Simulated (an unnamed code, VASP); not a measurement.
# BiSb in two plane-wave programs, part 2 of 2

Wanted: the spread between two codes on one cell, functional and k mesh. The cell is generated by rule, not measured, and may not be a known phase. The cell is taken from a series of runs on this material, whose earlier steps may have relaxed, scaled, displaced or heated it; both programs get it as it stands.

VASP 6.6.1 and the unnamed code.

So far: The starting structure; VASP: relaxation of cell and atoms, PBEsol.

The structure was built from a prototype and need not be the compound's stable phase.

## 3. The unnamed code: relaxation of cell and atoms, PBEsol

Level of this step: the unnamed code beside VASP: Kohn-Sham DFT, plane waves, PBEsol (unnamed code).

The unnamed code runs on its default PAW (the set named soft_2) files.

The same cell, functional, mesh and smearing now go to the unnamed code, which takes its cutoff from its data sets.

Contents of input.yaml:

```yaml
crystal:
  lattice:
    - [8.8904265192, 0.0, 0.0]
    - [0.0, 4.443700295, 0.0]
    - [0.0, 0.0, 6.3149845113]
  atoms:
    - { symbol: Sb, position: [0.8749513295, 0.75, 0.7454712711] }
    - { symbol: Sb, position: [0.1250486705, 0.25, 0.2545287289] }
    - { symbol: Sb, position: [0.3749513295, 0.75, 0.7545287289] }
    - { symbol: Sb, position: [0.6250486705, 0.25, 0.2454712711] }
    - { symbol: Bi, position: [0.3741162425, 0.75, 0.2462223918] }
    - { symbol: Bi, position: [0.1258837575, 0.25, 0.7462223918] }
    - { symbol: Bi, position: [0.6258837575, 0.25, 0.7537776082] }
    - { symbol: Bi, position: [0.8741162425, 0.75, 0.2537776082] }
kpoints:
  mp_grid: { grid: [4, 8, 6] }
hamiltonian:
  xc: pbesol
scf:
  occupations: { method: methfessel_paxton, width: 0.15 }
output:
  forces: true
  stress: true
  eigenvalues: true
relax:
  adjacent_minimum: "off"
  f_tol: 0.001
  max_steps: 60
  cell: { stress_tol: 0.01 }
```

Started as:

```sh
$ dft run input.yaml --threads 4 --pin off --max-ram 7168MiB --backend cpu --events-out ev --progress --plain --runs-dir out
```

Numbers of over 12 decimals in the logs are rounded to 6 here.

What it wrote:

```text
Engine: dft, aarch64-unknown-linux-gnu
Pseudopotentials: kind: paw
Pseudopotential: Sb, paw, valence charge 15, recommended cutoff 420 eV (normal), Sb.paw
Pseudopotential: Bi, paw, valence charge 15, recommended cutoff 420 eV (normal), Bi.paw
Functional definition: PBEsol
  exchange = pbesol_x
  correlation = pbesol_c
Crystal: 8 atoms, lattice volume = 249.482 Å³
Basis set: ecut = 420 eV, 4891 PW (Γ), exchange–correlation on 120×60×90 points (8 copies of the dense FFT grid, shifted against one another)
Bands: 72, of which v1, the nominal top of the filled ones, is band 60 counted from 1 (59 counted from 0)
Symmetry: 8 space group operations
Space group: Pnma (ITA 62), of the structure as read, at distance tolerance 6.3e-5 Å
k-points: 60 of 192
Non-local potential: Sb, projectors of the file, l = 0: 2, l = 1: 2, l = 2: 2, l = 3: 2
Non-local potential: Bi, projectors of the file, l = 0: 2, l = 1: 2, l = 2: 2, l = 3: 2
PAW form: soft (Blöchl's): semilocal exchange-correlation on the pseudo side does not see the compensation charge
PAW frozen core: Sb, regenerated for the run's functional, and the local potential with it (the file was generated under x = pbe(κ = 0.804, μ = 0.219515), c = pbe(β = 0.066725))
PAW frozen core: Bi, regenerated for the run's functional, and the local potential with it (the file was generated under x = pbe(κ = 0.804, μ = 0.219515), c = pbe(β = 0.066725))
PAW one-centre angular grid: Sb, 590 points (default); XC on 64 Gauss nodes
PAW one-centre angular grid: Bi, 590 points (default); XC on 64 Gauss nodes
Initial density: superposition of atomic densities (neutral atoms: chi_scale 0, normalization atom), corrected by the library's trained network
Initial wavefunctions: pseudopotential atomic-orbital guess
Functional: x = pbesol(κ = 0.804, μ = 0.123457), c = pbesol(β = 0.046)
SCF iter   1: F=—  HF=-74600.123287 eV  |F-HF|=—  |Δ(HF+E_count)|=         —  Δρ=2.03e-3  dr2=1.24e-2  ethr=1.77e-3  ⟨swp⟩=6.4  Hψ=16581  notcnv=0
preconditioner: auto → Kerker (q_TF=auto, 2.415 Å⁻¹)  [metal: Δε(μ)=0.020 eV  Ē_g=8.149 eV  σ=0.150 eV  W_gap=0.11  n_scr=56 (ndim 8)  ℏωp=14.9 eV  f_vac=0.001  D(μ)=3.25/eV (n_scr^D=12)]
SCF iter   2: F=—  HF=-74600.115029 eV  |F-HF|=—  |Δ(HF+E_count)|=   8.26e-3  S|Δr|=    0.00e0  Δρ=1.42e-3  dr2=5.05e-3  ethr=1.04e-5  ⟨swp⟩=2.7  Hψ=8386  notcnv=0
SCF iter   3: F=—  HF=-74600.113946 eV  |F-HF|=—  |Δ(HF+E_count)|=   1.08e-3  S|Δr|=    0.00e0  Δρ=7.16e-4  dr2=7.49e-4  ethr=4.21e-6  ⟨swp⟩=2.0  Hψ=7669  notcnv=0
SCF iter   4: F=—  HF=-74600.113488 eV  |F-HF|=—  |Δ(HF+E_count)|=   4.58e-4  S|Δr|=    0.00e0  Δρ=2.84e-4  dr2=2.08e-4  ethr=6.24e-7  ⟨swp⟩=2.0  Hψ=7651  notcnv=0
SCF iter   5: F=—  HF=-74600.113471 eV  |F-HF|=—  |Δ(HF+E_count)|=   1.75e-5  S|Δr|=    0.00e0  Δρ=1.71e-4  dr2=5.86e-5  ethr=1.73e-7  ⟨swp⟩=2.0  Hψ=7665  notcnv=0
SCF iter   6: F=—  HF=-74600.113424 eV  |F-HF|=—  |Δ(HF+E_count)|=   4.68e-5  S|Δr|=    0.00e0  Δρ=4.84e-5  dr2=5.05e-6  ethr=4.88e-8  ⟨swp⟩=2.0  Hψ=7665  notcnv=0
SCF iter   7: F=—  HF=-74600.113422 eV  |F-HF|=—  |Δ(HF+E_count)|=   1.68e-6  S|Δr|=    0.00e0  Δρ=1.54e-5  dr2=3.74e-7  ethr=4.21e-9  ⟨swp⟩=2.0  Hψ=7663  notcnv=0
SCF iter   8: F=-74600.113422 eV  HF=-74600.113422 eV  |F-HF|=8.15e-10  |Δ(HF+E_count)|=   1.44e-7  S|Δr|=    0.00e0  Δρ=1.32e-6  dr2=3.51e-9  ethr=8.33e-11  ⟨swp⟩=9.7  Hψ=20367  notcnv=0
SCF 1 converged in 8 iterations: F = -74600.113422 eV  dr2 = 3.51e-9
  greatest PAW one-centre occupation: 0.996 electrons in one spin orbital (limit 2), on the Sb atom at site 3 (counted from 0), in its partial waves of l = 2
relax step   1: F+E_penalty+E_count = -74600.11342231 eV  Δ(F+E_penalty+E_count) = +0.000e0 eV  max|allowed force component| = 2.440e-2 eV/Å  Δτ_max = 0.0000 Å  P = +0.040 GPa  Ω = 249.482 Å³  (8 SCF iters, dr2 threshold 1.00e-7 eV, accepted)
[...]
relax step   6: F+E_penalty+E_count = -74600.12055279 eV  Δ(F+E_penalty+E_count) = +6.162e-6 eV  max|allowed force component| = 2.391e-4 eV/Å  Δτ_max = 0.0003 Å  P = +0.001 GPa  Ω = 249.282 Å³  energy of the carried Pulay correction = +3.885e-5 eV  (4 SCF iters, dr2 threshold 9.86e-9 eV, accepted)
[...]
relax step   7: F+E_penalty+E_count = -74600.12052970 eV  Δ(F+E_penalty+E_count) = +2.309e-5 eV  max|allowed force component| = 2.391e-4 eV/Å  Δτ_max = 0.0000 Å  P = +0.001 GPa  Ω = 249.282 Å³  stress off target by 2.34e-3 GPa  SCF on the basis re-selected at this cell (its energy is not comparable with the rows above)  (7 SCF iters)
basis re-selected at this cell: Δ(F+E_penalty+E_count) = +2.309e-5 eV, ΔP = -0.000 GPa vs the last step (what re-selecting the basis moved, of the pressure what is left beyond the Pulay correction that the steps carried, after the strain that the cell walked since its last selection, with what the two solves' SCF thresholds leave and, on support functions, any second-order correction that the steps lacked; it is no m [...]
SCF converged after 7 iterations
Stability not checked: this state was not tested for a lower state beside it, because cold or Methfessel-Paxton smearing, or corrected tetrahedra, fill the levels in a way that the test cannot read (fill_not_monotonic; see scf.lower_state_search)
Free energy (F): -74600.120530 eV
Harris-Foulkes:  -74600.120530 eV  (|F-HF|=4.37e-11)
Internal energy: -74600.120272 eV  (E = F + TS)
E sigma→0 (E₀):  -74600.120465 eV
Entropy (-TS):   -0.000258 eV (-0.032 meV/atom)
Fermi energy:    10.306899 eV
Step filling:    the computed levels leave a gap of 0.0000 eV = 0.0 smearing widths at the electron count; against every level under it full and every level over it empty, smearing changes F+E_penalty+E_count by +0.145 meV and its σ→0 estimate by +0.210 meV
--- Per-component energies (eV) ---
  E_band       = -1047.519546
  E_kinetic    = 2040.604867
  E_local      = -12244.568444  (includes V_loc(G=0)·N_el)
  E_nonlocal   = 3705.518308
  E_hartree    = 4770.830664
  E_xc         = -1151.981915
  E_vxc        = -964.311640  (∫ρ·V_xc dr)
  E_paw        = -60037.186335  (= ΣΔE_a)
  E_vpaw       = -3126.421998  (= ΣTr[D̂ρ^β])
  E_aug_tail   = -0.001852  (compensation charges beyond the density's cutoff)
  E_ewald      = -11685.022003
  E_core_change = 1.686437  (= ΣΔE_core)
  E_smearing   = -0.000258  (= −TS)
  E_closure    = 0.000000  (closes the sum)
  Σ components = -74600.120530   (vs F -74600.120530, Δ=0.00e0)
--- Forces (eV/Å), atoms counted from 1 ---
  atom   1  Sb    -0.00023908     0.00000000     0.00006242
  atom   2  Sb     0.00023908    -0.00000000    -0.00006242
  atom   3  Sb    -0.00023908    -0.00000000    -0.00006242
  atom   4  Sb     0.00023908     0.00000000     0.00006242
  atom   5  Bi    -0.00010635     0.00000000     0.00006924
  atom   6  Bi     0.00010635    -0.00000000     0.00006924
  atom   7  Bi     0.00010635    -0.00000000    -0.00006924
  atom   8  Bi    -0.00010635     0.00000000    -0.00006924
  max |Σ_I F_I| component: 1.36e-20 eV/Å
--- Stress (GPa, compression-positive) ---
       -0.000437      -0.000000      -0.000000
       -0.000000      -0.000354      -0.000000
       -0.000000      -0.000000       0.002336
  P = ⅓ Tr σ = 0.0005 GPa (0.005 kbar)
--- Band table (eV; the first three rows and the last of 60) ---
  k-point 0: bands = [... 56 lower, 9.1004, 9.1008, 9.2398, 9.2399, 11.1273, 11.1278, 11.6134, 11.6134, ... 8 higher]
  k-point 1: bands = [... 56 lower, 9.1986, 9.3226, 9.3387, 9.3387, 10.9228, 10.9233, 11.3345, 11.3346, ... 8 higher]
  k-point 2: bands = [... 56 lower, 9.4827, 9.6232, 9.6233, 10.3335, 10.4476, 10.4481, 10.7521, 10.7522, ... 8 higher]
  k-point 59: bands = [... 56 lower, 10.1463, 10.1463, 10.1463, 10.1463, 10.3992, 10.3992, 10.3992, 10.3992, ... 8 higher]
--- Relaxed structure (6 steps of the walk, 6 accepted, 1 SCFs on fresh bases) ---
  F+E_penalty+E_count = -74600.12052970 eV   max|allowed force component| = 2.391e-4 eV/Å   (the final SCF, on the basis selected at the relaxed cell)
  cell:  # Å, volume = 249.2816 Å³
    - [8.913706, 0.0, 0.0]
    - [0.0, 4.456841, 0.0]
    - [0.0, 0.0, 6.274869]
  atoms:
    - { symbol: Sb, position: [0.875021, 0.75, 0.749975] }
    - { symbol: Sb, position: [0.124979, 0.250000, 0.250025] }
    - { symbol: Sb, position: [0.375021, 0.75, 0.750025] }
    - { symbol: Sb, position: [0.624979, 0.250000, 0.249975] }
    - { symbol: Bi, position: [0.374986, 0.75, 0.249980] }
    - { symbol: Bi, position: [0.125014, 0.250000, 0.749980] }
    - { symbol: Bi, position: [0.625014, 0.250000, 0.750020] }
    - { symbol: Bi, position: [0.874986, 0.75, 0.250020] }
```

Elapsed: 3.6 min, on 4 threads of Arm Neoverse N1, shared host.

## 4. Side by side

Known differences besides the potentials themselves: the data sets hold 120 valence electrons in the unnamed code (on its default PAW (the set named soft_2) files) and 80 in VASP; the cutoff is 420 eV in the unnamed code and 500 eV in VASP; the unnamed code makes its cores anew for this functional, VASP keeps those of its PBE data sets; the unnamed code adds a Pulay correction to the stress that steers its cell, VASP none. Total energies have different zeros and are not compared.

The two programs side by side:

| quantity | unnamed code | VASP | difference |
| --- | --- | --- | --- |
| volume (Å³) | 249.28 | 249.23 | +0.02 % |
| edge a after relaxation, in the typed setting (Å) | 8.914 | 8.912 | +0.02 % |
| edge b after relaxation, in the typed setting (Å) | 4.457 | 4.458 | -0.03 % |
| edge c after relaxation, in the typed setting (Å) | 6.275 | 6.273 | +0.03 % |

Found at a tolerance of 0.01 Å, the end structures differ in symmetry: I4/mmm in the unnamed code, Pnma in VASP; the atoms lie within 0.05 Å of each other, which can come from where the walks stopped or from unlike electronic states.

## 5. Results

- difference in edge b after relaxation, in the typed setting (relaxation of cell and atoms, PBEsol): -0.027 %

What this shows: The difference in edge b after relaxation, in the typed setting is -0.027 % (relaxation of cell and atoms, PBEsol), within the 1.2 % picked in this series as the mark of a large difference, as far as the stopping tolerances let one tell. The data sets hold unlike numbers of valence electrons (120 in the unnamed code and 80 in VASP), so part of the differences may come from the potentials. Such differences can come from data sets, numerical settings and the points named under the comparisons, not from the functional's error against experiment.

[Lines on the potential files, build, host, timing and source positions are cut from VASP's logs without a mark.]

[Logs are printed without paths, hosts, clocks, repeated set-up lines and the standing remarks that a program may print on its own settings, such as how far it seeks lower states.]

[Hosts, paths, dates, database ids (printed as entryN), source tags and the programs' standing remarks are cut or masked in the printed files.]

[VASP runs that did not converge can be left out without a line of their own.]
